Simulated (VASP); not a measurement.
Method: LDA (Ceperley-Alder, Perdew-Zunger), VASP's LDA PAW potentials (set 64) (plane waves; VASP).

VASP input:

POSCAR:
```
Cd
5.3953770
  0.2700703024  -0.4677755368   0.0000000000
  0.2700703024   0.4677755368   0.0000000000
  0.0000000000   0.0000000000   1.0000000850
Cd
2
Cartesian
  0.2700703024   0.1559254908   0.2500000213
  0.2700703024  -0.1559254908   0.7500000638
```

### INCAR
```
LREAL = F   ! projection in real space or not
PREC = Accurate
LASPH = T   ! aspherical one-centre terms
ICHARG = 11   ! fixed density
SIGMA = 0.05   ! width (eV)
NELM = 100   ! most electronic steps
ENCUT = 400
LCHARG = F
ISMEAR = 0   ! Gaussian
LWAVE = F
ALGO = Normal
LMAXMIX = 4
EDIFF = 1E-7   ! SCF stop (eV)
SYSTEM = Cd
LORBIT = 11
```

### KPOINTS
```
k-points along high-symmetry lines
10
Line-mode
Reciprocal
  0.000000   0.000000   0.000000 ! GAMMA
 -0.000000   0.500000   0.000000 ! M

 -0.000000   0.500000   0.000000 ! M
 -0.333333   0.666667   0.000000 ! K

 -0.333333   0.666667   0.000000 ! K
  0.000000   0.000000   0.000000 ! GAMMA

  0.000000   0.000000   0.000000 ! GAMMA
  0.000000   0.000000   0.500000 ! A

  0.000000   0.000000   0.500000 ! A
 -0.000000   0.500000   0.500000 ! L

 -0.000000   0.500000   0.500000 ! L
 -0.333333   0.666667   0.500000 ! H

 -0.333333   0.666667   0.500000 ! H
  0.000000   0.000000   0.500000 ! A

 -0.000000   0.500000   0.500000 ! L
 -0.000000   0.500000   0.000000 ! M

 -0.333333   0.666667   0.500000 ! H
 -0.333333   0.666667   0.000000 ! K
```

POTCAR, in this order: Cd (LDA.64 set). Program: vasp_std. Read from the step before: CHGCAR.

The resulting files:

OSZICAR:
```
       N       E                     dE             d eps       ncg     rms          rms(c)
DAV:   1     0.147801418045E+03    0.14780E+03   -0.11935E+04  2880   0.126E+03
DAV:   2     0.836545820604E+00   -0.14696E+03   -0.14411E+03  3000   0.353E+02
DAV:   3    -0.202717000592E+01   -0.28637E+01   -0.28558E+01  3616   0.585E+01
DAV:   4    -0.203036452628E+01   -0.31945E-02   -0.31945E-02  3408   0.169E+00
DAV:   5    -0.203037431074E+01   -0.97845E-05   -0.97850E-05  3472   0.898E-02
DAV:   6    -0.203037435923E+01   -0.48491E-07   -0.47836E-07  3536   0.551E-03
   1 F= -.20303744E+01 E0= -.20283886E+01  d E =-.397159E-02
```

OUTCAR:
```
 val. band max:        3.5392151635   @ k =  -0.2222   0.4444   0.0000

 cond. band min:       3.5760476446   @ k =   0.0000   0.5000   0.5000



 k-point     1 :       0.0000    0.0000    0.0000
  band No.  band energies     occupation
      1      -6.8414      2.00000
      2      -6.5214      2.00000
      3      -6.0880      2.00000
      4      -6.0482      2.00000
      5      -6.0482      2.00000
      6      -5.9789      2.00000
      7      -5.9789      2.00000
      8      -5.4577      2.00000
      9      -5.4576      2.00000
     10      -5.1219      2.00000
     11      -5.1219      2.00000
     12       0.0029      2.00000
     13       0.5872      2.00000
     14      14.9026      0.00000
     15      18.1111      0.00000
     16      18.7545      0.00000

 k-point     2 :       0.0000    0.0556    0.0000
  band No.  band energies     occupation
      1      -6.8032      2.00000
      2      -6.4668      2.00000
      3      -6.0845      2.00000
      4      -6.0269      2.00000
      5      -6.0147      2.00000
      6      -5.9835      2.00000
      7      -5.9469      2.00000
      8      -5.4849      2.00000
      9      -5.4701      2.00000
     10      -5.1767      2.00000
     11      -5.1202      2.00000
     12       0.1429      2.00000
     13       0.6288      2.00000
     14      15.0131      0.00000
     15      17.0919      0.00000
     16      18.0986      0.00000

 k-point     3 :       0.0000    0.1111    0.0000
  band No.  band energies     occupation
      1      -6.7043      2.00000
      2      -6.3587      2.00000
      3      -6.1176      2.00000
      4      -6.0288      2.00000
      5      -5.9181      2.00000
      6      -5.8542      2.00000
      7      -5.8183      2.00000
      8      -5.5722      2.00000
      9      -5.5053      2.00000
     10      -5.3122      2.00000
     11      -5.1172      2.00000
     12       0.5414      2.00000
     13       0.7592      2.00000
     14      14.9520      0.00000
...
```

The density is held fixed in this step, so its total energy and stress have no physical meaning.

The crystal is elemental Cd in the hcp structure, a metal. The band edges printed in OUTCAR are only the highest filled and lowest empty levels at the sampled k-points, so the spacing between them is no band gap. It was relaxed first, which changed the volume by -8 %.
